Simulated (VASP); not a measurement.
```yaml
crystal:
  lattice:
    - [0.00000, 2.19500, 2.19500]
    - [2.19500, 0.00000, 2.19500]
    - [2.19500, 2.19500, 0.00000]
  atoms:
    - { symbol: Nb, position: [0.00000, 0.00000, 0.00000] }
    - { symbol: N, position: [0.50000, 0.50000, 0.50000] }
```

Computed with PBE GGA, VASP's PBE PAW potentials (set 64) (plane waves; VASP). Numerical set-up: 520 eV cut-off, 13×13×13 Γ-centred mesh, Fermi-Dirac smearing of 0.30 eV, potentials Nb_sv N.

Q: Give the stress tensor in GPa (positive for a compressed cell).

A: 
```
7.83  0.00  0.00
0.00  7.83  0.00
0.00  0.00  7.83
```
The pressure is its mean diagonal, 7.83 GPa.

The compound is NbN in the rock salt structure, the cubic δ form, which competes with hexagonal ones. The cell was not relaxed at this level. The run is one of a series of settings (ISMEAR = -1, SIGMA = 0.3 against the base run), some of them coarse on purpose. VASP warned that the highest band is occupied, so more bands are needed.
